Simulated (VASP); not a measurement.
Method: PBEsol GGA, VASP's PBE PAW potentials (set 64) (plane waves; VASP).

The input files of a VASP run:

**INCAR**
```
! general
SYSTEM =HgTe
PREC   =Accurate
ENCUT  =500   ! plane-wave cut-off (eV)
LREAL  =.FALSE.
LASPH  =.TRUE.   ! aspherical one-centre terms

! electronic loop
EDIFF  =1E-6
NELM   =100   ! most electronic steps
ALGO   =Normal   ! blocked Davidson
LMAXMIX=6

! smearing
ISMEAR =1   ! Methfessel-Paxton
SIGMA  =0.1

! functional
GGA    =PS   ! PBEsol

! ions
IBRION =2   ! conjugate gradients
NSW    =40   ! most ionic steps
ISIF   =3
EDIFFG =-0.02
PSTRESS=50   ! kbar

! output
LWAVE  =.FALSE.
LCHARG =.FALSE.
```

KPOINTS:
```
Automatic mesh
0
Gamma
10 10 10
0 0 0
```

**POSCAR**
```
HgTe
1.0
  0.0000000000   3.1586503498   3.1586503498
  3.1586503498   0.0000000000   3.1586503498
  3.1586503498   3.1586503498   0.0000000000
Hg Te
1 1
Cartesian
  0.0000000000   0.0000000000   0.0000000000
  1.5793251749   1.5793251749   1.5793251749
```

POTCAR, in this order: Hg Te (PBE.64 set). Program: vasp_std.

Unless said otherwise, spin-orbit coupling is left out, though it shifts the bands of the heavy elements here.

Task: Estimate the energy per atom (σ→0), pressure, band gap (on the k-mesh).

Result: 
```json
{
  "energy per atom (σ→0)": "-2.145 eV/atom",
  "band gap (on the k-mesh)": "none (metal, semimetal or under 0.01 eV)",
  "pressure": "4.94 GPa"
}
```

OSZICAR:
```
...
DAV:   7    -0.429211175354E+01    0.12351E-01   -0.13243E-01  1357   0.301E+00    0.243E+00
DAV:   8    -0.428977402765E+01    0.23377E-02   -0.15026E-02  1272   0.172E+00    0.717E-01
DAV:   9    -0.428954469067E+01    0.22934E-03   -0.88960E-04  1412   0.383E-01    0.179E-01
DAV:  10    -0.428954707334E+01   -0.23827E-05   -0.89545E-05  1415   0.982E-02    0.586E-02
DAV:  11    -0.428955453516E+01   -0.74618E-05   -0.33191E-05  1332   0.632E-02    0.491E-02
DAV:  12    -0.428955218227E+01    0.23529E-05   -0.63088E-06  1332   0.305E-02    0.197E-02
DAV:  13    -0.428955209241E+01    0.89857E-07   -0.54835E-07   666   0.477E-03
   1 F= -.23225987E+01 E0= -.23226682E+01  d E =-.232260E+01
```

The compound is HgTe in the zinc blende structure. It was relaxed first under an external pressure of 5 GPa.
